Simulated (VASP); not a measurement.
Given:

```
MnSb
1.0
    2.13387    -3.69596     0.00000
    2.13387     3.69596     0.00000
    0.00000     0.00000     5.82244
Mn Sb
2 2
Direct
  0.00000   0.00000   0.50000
  0.00000   0.00000   0.00000
  0.33333   0.66667   0.25000
  0.66667   0.33333   0.75000
```
Starting moments (μB, in the order of the record's atoms Mn Mn Sb Sb): -3.4 -3.4 0.1 0.1.

These are vdW-DF2, VASP's PBE PAW potentials (set 64) (plane waves; VASP) values and carry that method's errors. Run with 520 eV cut-off, 9×9×6 Γ-centred mesh, tetrahedra with Blöchl corrections, potentials Mn_pv Sb.

Unless said otherwise, spin-orbit coupling is left out, though it shifts the bands of the heavy elements here.

What does the run give for the cell moment, energy per atom (σ→0), band gap (on the k-mesh) with the smallest direct gap where there is one?

```json
{
 "band gap (on the k-mesh)": "none (metal, semimetal or under 0.01 eV)",
 "cell_moment": "-6.74 μB",
 "energy per atom (σ→0)": "-3.256 eV/atom"
}
```

Give the moment on each site (PAW-sphere projection).

| site | moment (μB) |
|---|---|
| Mn1 | -3.40 |
| Mn2 | -3.40 |
| Sb3 | 0.12 |
| Sb4 | 0.12 |

Total energies compare only between runs with the same potentials, cut-off and functional.

The compound is MnSb in the NiAs type structure. It was relaxed first, which changed the volume by +7 %.
